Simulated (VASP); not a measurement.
Computed with PBE GGA, VASP's PBE PAW potentials (set 64) (plane waves; VASP).

Input for VASP

INCAR:
```
SYSTEM = MgSe
PREC = Accurate; ENCUT = 400; LREAL = F
LASPH = T; KSPACING = 0.2; KGAMMA = F
EDIFF = 1E-6; NELM = 100; ALGO = Normal
LMAXMIX = 4
ISMEAR = 0; SIGMA = 0.05
GGA = PE
ISIF = 2
LWAVE = F; LCHARG = F
```

### POSCAR
```
MgSe
1
    0.0000000000     2.7300000000     2.7300000000
    2.7300000000     0.0000000000     2.7300000000
    2.7300000000     2.7300000000     0.0000000000
Mg Se
1 1
Direct
  0.0000000000   0.0000000000   0.0000000000
  0.5000000000   0.5000000000   0.5000000000
```

POTCAR, in this order: Mg Se (PBE.64 set). Program: vasp_std.

Output

**OUTCAR**
```
 ion  position               nearest neighbor table
   1  0.000  0.000  0.000-   2 2.73   2 2.73   2 2.73   2 2.73   2 2.73   2 2.73
   2  0.500  0.500  0.500-   1 2.73   1 2.73   1 2.73   1 2.73   1 2.73   1 2.73
  LATTYP: Found a face centered cubic cell.
 ALAT       =     5.4600000000
 Subroutine PRICEL returns:
 Original cell was already a primitive cell.
 Subroutine GETGRP returns: Found 48 space group operations
The static configuration has the point symmetry O_h .
The dynamic configuration has the point symmetry O_h .
 Subroutine INISYM returns: Found 48 space group operations
 Subroutine IBZKPT returns following result:
 Found    110 irreducible k-points:

 Following reciprocal coordinates:
            Coordinates               Weight
  0.050000  0.050000  0.050000      8.000000
  0.150000  0.050000  0.050000     24.000000
  0.250000  0.050000  0.050000     24.000000
  0.350000  0.050000  0.050000     24.000000
  0.450000  0.050000  0.050000     24.000000
 -0.450000  0.050000  0.050000     24.000000
 -0.350000  0.050000  0.050000     24.000000
 -0.250000  0.050000  0.050000     24.000000
 -0.150000  0.050000  0.050000     24.000000
 -0.050000  0.050000  0.050000     24.000000
  0.150000  0.150000  0.050000     24.000000
  0.250000  0.150000  0.050000     48.000000
  0.350000  0.150000  0.050000     48.000000
  0.450000  0.150000  0.050000     48.000000
 -0.450000  0.150000  0.050000     48.000000
 -0.350000  0.150000  0.050000     48.000000
 -0.250000  0.150000  0.050000     48.000000
 -0.150000  0.150000  0.050000     48.000000
 -0.050000  0.150000  0.050000     48.000000
  0.250000  0.250000  0.050000     24.000000
  0.350000  0.250000  0.050000     48.000000
  0.450000  0.250000  0.050000     48.000000
 -0.450000  0.250000  0.050000     48.000000
 -0.350000  0.250000  0.050000     48.000000
...
```

**OSZICAR**
```
       N       E                     dE             d eps       ncg     rms          rms(c)
DAV:   1     0.204128363765E+02    0.20413E+02   -0.31109E+03  1824   0.641E+02
DAV:   2    -0.692439988358E+01   -0.27337E+02   -0.25847E+02  2232   0.938E+01
DAV:   3    -0.778414527394E+01   -0.85975E+00   -0.85975E+00  2152   0.228E+01
DAV:   4    -0.778666275363E+01   -0.25175E-02   -0.25175E-02  2728   0.142E+00
DAV:   5    -0.778666516086E+01   -0.24072E-05   -0.24072E-05  2232   0.315E-02    0.298E+00
DAV:   6    -0.752912815961E+01    0.25754E+00   -0.54188E-01  1960   0.346E+00    0.191E+00
DAV:   7    -0.748640040466E+01    0.42728E-01   -0.22985E-01  2432   0.240E+00    0.948E-01
DAV:   8    -0.748598296762E+01    0.41744E-03   -0.90598E-03  2072   0.695E-01    0.213E-01
DAV:   9    -0.748594976755E+01    0.33200E-04   -0.12191E-04  2560   0.831E-02    0.124E-01
DAV:  10    -0.748596932867E+01   -0.19561E-04   -0.15121E-04  2328   0.696E-02    0.277E-02
DAV:  11    -0.748596431022E+01    0.50184E-05   -0.21168E-05  2008   0.227E-02    0.103E-02
DAV:  12    -0.748596442954E+01   -0.11932E-06   -0.19994E-06  1656   0.832E-03
   1 F= -.74859644E+01 E0= -.74859644E+01  d E =-.273017E-12
```

OUTCAR:
```
------------------------ aborting loop because EDIFF is reached ----------------------------------------
  FORCE on cell =-STRESS in cart. coord.  units (eV):
  Direction    XX          YY          ZZ          XY          YZ          ZX
  --------------------------------------------------------------------------------------
  Total        0.3937658      0.3937658      0.3937658     -0.0000000     -0.0000000     -0.0000000
  in kB       15.5035309     15.5035309     15.5035309     -0.0000000     -0.0000000     -0.0000000
  external PRESSURE =      15.5035309 kB  Pullay stress =       0.0000000 kB
  volume of cell :       40.69
      direct lattice vectors                 reciprocal lattice vectors
     0.000000000  2.730000000  2.730000000    -0.183150183  0.183150183  0.183150183
     2.730000000  0.000000000  2.730000000     0.183150183 -0.183150183  0.183150183
     2.730000000  2.730000000  0.000000000     0.183150183  0.183150183 -0.183150183
 POSITION                                       TOTAL-FORCE (eV/Angst)
 -----------------------------------------------------------------------------------
      0.00000      0.00000      0.00000         0.000000      0.000000      0.000000
      2.73000      2.73000      2.73000        -0.000000     -0.000000     -0.000000
 -----------------------------------------------------------------------------------
    total drift:                                0.000000      0.000000      0.000000
  FREE ENERGIE OF THE ION-ELECTRON SYSTEM (eV)
  ---------------------------------------------------
  free  energy   TOTEN  =        -7.4859644295 eV

  energy  without entropy=       -7.4859644295  energy(sigma->0) =       -7.48596443
```
(Selected blocks of OUTCAR.)

The compound is MgSe in the rock salt structure. The cell was not relaxed at this level. The run is one of a series of settings (KGAMMA = .FALSE., KSPACING = 0.2, KPOINTS file removed against the base run), some of them coarse on purpose.
